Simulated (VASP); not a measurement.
Here is the system:

```yaml
crystal:
  lattice:
    - [-1.90055, 1.90055, 7.53960]
    - [1.90055, -1.90055, 7.53960]
    - [1.90055, 1.90055, -7.53960]
  atoms:
    - { symbol: Cs, position: [0.00000, 0.00000, 0.00000] }
    - { symbol: Co, position: [0.75000, 0.25000, 0.50000] }
    - { symbol: Co, position: [0.25000, 0.75000, 0.50000] }
    - { symbol: As, position: [0.33601, 0.33601, 0.00000] }
    - { symbol: As, position: [0.66399, 0.66399, 0.00000] }
```

All values below come from PBEsol GGA, VASP's PBE PAW potentials (set 64) (plane waves; VASP). Settings: 300 eV cut-off, 6×6×6 Γ-centred mesh, Gaussian smearing of 0.14 eV, potentials Cs_sv Co As.

Q: Give the energies of bands 8 to 21 at the high-symmetry points, in eV from the Fermi level.

A: 
```csv
band,Γ,X,P,N,M,S,R
8,-4.13,-5.42,-5.50,-4.71,-4.37,-4.83,-5.40
9,-3.63,-3.34,-3.19,-3.53,-3.67,-3.48,-3.34
10,-3.63,-3.05,-3.19,-3.33,-3.67,-3.37,-3.06
11,-3.08,-2.95,-2.94,-3.33,-3.08,-3.28,-2.96
12,-2.64,-2.29,-2.36,-3.23,-2.59,-3.24,-2.43
13,-2.64,-2.27,-2.22,-1.95,-2.59,-2.05,-2.29
14,-1.33,-2.26,-2.22,-1.94,-1.36,-1.83,-2.23
15,-1.19,-2.17,-2.19,-1.73,-0.90,-1.71,-2.16
16,-0.90,-2.13,-2.14,-1.70,-0.65,-1.68,-2.02
17,-0.42,-1.25,-1.13,-1.39,-0.36,-1.36,-1.28
18,-0.42,-1.09,-1.13,-1.31,-0.36,-1.34,-1.09
19,-0.29,-1.09,-1.09,0.60,-0.35,0.72,-1.03
20,1.51,-0.98,-1.09,0.97,-0.29,0.97,-0.95
21,1.86,0.07,0.13,1.65,1.98,1.55,0.09
```

It has no gap at this level: it comes out as a metal or semimetal.

The structure comes from a computed database's Co2CsAs2 entry (I4/mmm); how it stands against other phases isn't given here. The cell was not relaxed at this level. The k-mesh is coarse (spacing up to 0.39 per Å, 2π included), so the numbers may not be converged in it. The run is not spin-polarised, so no magnetic state was tried. The electron count is odd and the run is not spin-polarised, which forces a metal. VASP warned that the highest band is occupied, so more bands are needed.
